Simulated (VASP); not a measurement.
Level of theory: PBEsol GGA, VASP's PBE PAW potentials (set 64) (plane waves; VASP 6.6.1). For the alloy's cell: Numerical set-up: 400 eV cut-off, 8×8×15 Γ-centred mesh, tetrahedra with Blöchl corrections, potentials Ta_pv Mo_sv.

```json
[
 {"end member": "Mo (bcc)", "E (eV/atom)": "-11.7769", "V (Å³/atom)": "15.33", "gap (eV)": "0.00"},
 {"end member": "Ta (bcc)", "E (eV/atom)": "-12.5512", "V (Å³/atom)": "17.71", "gap (eV)": "0.00"}
]
```

An ordered cell with a fraction 0.25 of the second end member relaxes to

```yaml
crystal:
  lattice:
    - [-3.16482, 3.14409, 3.16482]
    - [3.14409, -3.16482, 3.16482]
    - [1.59278, 1.59278, -1.59278]
  atoms:
    - { symbol: Ta, position: [0.00000, 0.00000, 0.00000] }
    - { symbol: Mo, position: [0.00000, 0.50000, 0.00000] }
    - { symbol: Mo, position: [0.50000, 0.00000, 0.00000] }
    - { symbol: Mo, position: [0.50000, 0.50000, 0.00000] }
```

Unless said otherwise, spin-orbit coupling is left out, though it shifts the bands of the heavy elements here.

### Question
Estimate the mixing energy, the deviation from a linear volume and the gap.

### Answer
Its energy is -12.0651 eV/atom, so the mixing energy is -95 meV/atom. The volume of 15.85 Å³/atom lies -0.5 % from the linear mean. The cell is without a gap at this level.
